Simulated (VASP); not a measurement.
Calculation: PBE GGA, VASP's PBE PAW potentials (set 64) (plane waves; VASP).

VASP ran on this input.

POSCAR:
```
SrS
1
    0.0000000000     3.0100000000     3.0100000000
    3.0100000000     0.0000000000     3.0100000000
    3.0100000000     3.0100000000     0.0000000000
Sr S
1 1
Direct
  0.0000000000   0.0000000000   0.0000000000
  0.5000000000   0.5000000000   0.5000000000
```

INCAR:
```
# general
SYSTEM = SrS
PREC   = Normal
ENCUT  = 500   # plane-wave cut-off (eV)
LREAL  = .FALSE.
LASPH  = .TRUE.   # aspherical one-centre terms

# electronic loop
EDIFF  = 1E-8   # SCF stop (eV)
NELM   = 100
ALGO   = Normal   # blocked Davidson

# smearing
ISMEAR = 0
SIGMA  = 0.01   # width (eV)

# functional
GGA    = PE   # PBE

# output
LWAVE  = .TRUE.
LCHARG = .FALSE.
```

KPOINTS:
```
kpoints
0
G
 4 4 4
```

POTCAR, in this order: Sr_sv_GW S_GW (PBE.64 set). Program: vasp_std.

**Question.** Estimate the energy per atom (σ→0), band gap (on the k-mesh).

**Answer.** 
```json
{
 "energy per atom (σ→0)": "-7.394 eV/atom",
 "band gap (on the k-mesh)": "2.48 eV"
}
```

OSZICAR:
```
...
DAV:  11    -0.147880362846E+02   -0.39831E-04   -0.23904E-04   264   0.127E-01    0.524E-02
DAV:  12    -0.147880366995E+02   -0.41483E-06   -0.86398E-06   244   0.274E-02    0.657E-02
DAV:  13    -0.147880362407E+02    0.45875E-06   -0.10300E-05   216   0.219E-02    0.994E-03
DAV:  14    -0.147880356825E+02    0.55816E-06   -0.13297E-06   248   0.768E-03    0.807E-04
DAV:  15    -0.147880357981E+02   -0.11556E-06   -0.92181E-08   236   0.240E-03    0.442E-03
DAV:  16    -0.147880357806E+02    0.17455E-07   -0.27420E-09   148   0.431E-04    0.252E-03
DAV:  17    -0.147880357793E+02    0.13451E-08   -0.38370E-10   128   0.166E-04
   1 F= -.14788036E+02 E0= -.14788036E+02  d E =-.146503E-25
```

The compound is SrS in the rock salt structure. The cell was not relaxed at this level. The k-mesh is coarse (spacing up to 0.45 per Å, 2π included), so the numbers may not be converged in it.
